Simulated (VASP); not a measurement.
Method: r2SCAN meta-GGA, VASP's PBE PAW potentials (set 64) (plane waves; VASP).

VASP ran on this input.

File KPOINTS:
```
K-points
0
G
  9 9 9
```

### INCAR
```
LCHARG = F
SYSTEM = NbC
ISMEAR = -1
LMAXMIX = 4   # l cut-off of mixed one-centre charges
PREC = Accurate
EDIFF = 1E-6
LREAL = F
ENCUT = 400
LMIXTAU = T
LASPH = T   # aspherical one-centre terms
LWAVE = F
METAGGA = R2SCAN
NELM = 100   # most electronic steps
ISIF = 2   # forces and stress, cell fixed
ALGO = Normal
SIGMA = 0.136   # width (eV)
```

File POSCAR:
```
NbC
1
    0.0000000000     2.2540450000     2.2540450000
    2.2540450000     0.0000000000     2.2540450000
    2.2540450000     2.2540450000     0.0000000000
Nb C
1 1
Direct
 -0.0108720000  -0.0011120000   0.0101340000
  0.5108720000   0.5011120000   0.4898660000
```

POTCAR, in this order: Nb_sv C (PBE.64 set). Program: vasp_std.

At this cut-off the stress carries a Pulay error, which pulls relaxed volumes low.

**Question.** What does the run give for the energy per atom (σ→0), pressure, largest force, band gap (on the k-mesh)?

**Answer.** 
```json
{
  "energy per atom (σ→0)": "-18026 meV/atom",
  "band gap (on the k-mesh)": "none (metal, semimetal or under 0.01 eV)",
  "pressure": "-5.56 GPa",
  "largest_force": "0.647 eV/Å"
}
```

OSZICAR:
```
...
DAV:  14    -0.360783944098E+02   -0.20808E-02   -0.20777E-03  9324   0.491E-01    0.148E-01
DAV:  15    -0.360783587267E+02    0.35683E-04   -0.29638E-04 13512   0.163E-01    0.846E-02
DAV:  16    -0.360783403756E+02    0.18351E-04   -0.28007E-05 13280   0.415E-02    0.603E-02
DAV:  17    -0.360783149162E+02    0.25459E-04   -0.22051E-05 13920   0.485E-02    0.266E-02
DAV:  18    -0.360783612418E+02   -0.46326E-04   -0.11258E-04 10328   0.984E-02    0.315E-02
DAV:  19    -0.360783559674E+02    0.52744E-05   -0.19384E-05 10904   0.468E-02    0.157E-02
DAV:  20    -0.360783556023E+02    0.36506E-06   -0.49303E-06 10824   0.188E-02
   1 F= -.36078356E+02 E0= -.36052594E+02  d E =-.515230E-01
```

The structure comes from a computed database's NbC entry; how it stands against other phases isn't given here. The cell was not relaxed at this level, atoms are displaced from their ideal sites. The run is one of a series of settings (GGA removed, LMIXTAU = .TRUE., METAGGA = R2SCAN against the base run), some of them coarse on purpose. The electron count is odd and the run is not spin-polarised, which forces a metal. VASP warned that the highest band is occupied, so more bands are needed.
